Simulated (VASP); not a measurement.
Calculation: PBE GGA, VASP's PBE PAW potentials (set 64) (plane waves; VASP).

Input for VASP

INCAR:
```
! general
SYSTEM  = Cr
PREC    = Accurate
ENCUT   = 400
LREAL   = .False.
LASPH   = .True.

! electronic loop
EDIFF   = 1E-6
NELM    = 100
ALGO    = Normal
LMAXMIX = 4

! smearing
ISMEAR  = 1
SIGMA   = 0.1

! functional
GGA     = PE

! spin
ISPIN   = 2
MAGMOM  = 1.5 -1.5

! ions
ISIF    = 2

! output
LWAVE   = .False.
LCHARG  = .False.
LORBIT  = 10
```

File POSCAR:
```
Cr
1
    2.8159650000     0.0000000000     0.0000000000
    0.0000000000     2.8441290000     0.0000000000
    0.0000000000     0.0000000000     2.8880030000
Cr
2
Direct
  0.0000000000   0.0000000000   0.0000000000
  0.5085770000   0.5000000000   0.5000000000
```

### KPOINTS
```
Automatic
0
Gamma
  14 14 13
0 0 0
```

POTCAR, in this order: Cr_pv (PBE.64 set). Program: vasp_std.

Gaps are read on the run's mesh, which can miss a band edge.

Q: Estimate the energy per atom (σ→0), cell moment, pressure, largest force, band gap (on the k-mesh).

A: 
| Quantity | Value |
|---|---|
| energy per atom (σ→0) | -9.521 eV/atom |
| cell moment | 0.00 μB |
| band gap (on the k-mesh) | none (metal, semimetal or under 0.01 eV) |
| pressure | 1.98 GPa |
| largest force | 0.143 eV/Å |

File OSZICAR:
```
...
DAV:  10    -0.190415901929E+02   -0.85124E-03   -0.26307E-03 42304   0.584E-01    0.139E-01
DAV:  11    -0.190418292015E+02   -0.23901E-03   -0.23056E-03 38032   0.275E-01    0.982E-02
DAV:  12    -0.190420000430E+02   -0.17084E-03   -0.34575E-03 36416   0.376E-01    0.462E-02
DAV:  13    -0.190420439987E+02   -0.43956E-04   -0.37320E-04 36480   0.141E-01    0.286E-02
DAV:  14    -0.190420567613E+02   -0.12763E-04   -0.13864E-04 35304   0.639E-02    0.153E-02
DAV:  15    -0.190420610106E+02   -0.42492E-05   -0.17621E-04 35840   0.767E-02    0.300E-03
DAV:  16    -0.190420616512E+02   -0.64066E-06   -0.81095E-06 33952   0.214E-02
   1 F= -.19042062E+02 E0= -.19042060E+02  d E =-.560237E-05  mag=    -0.0000
```

The crystal is antiferromagnetic bcc Cr, distorted on purpose: the cell is strained to orthorhombic and the second atom is shifted off the body centre along a, hence the force. The cell was not relaxed at this level. The run is one of a series of settings (KPOINTS 14×14×13 Γ-centred mesh against the base run), some of them coarse on purpose.
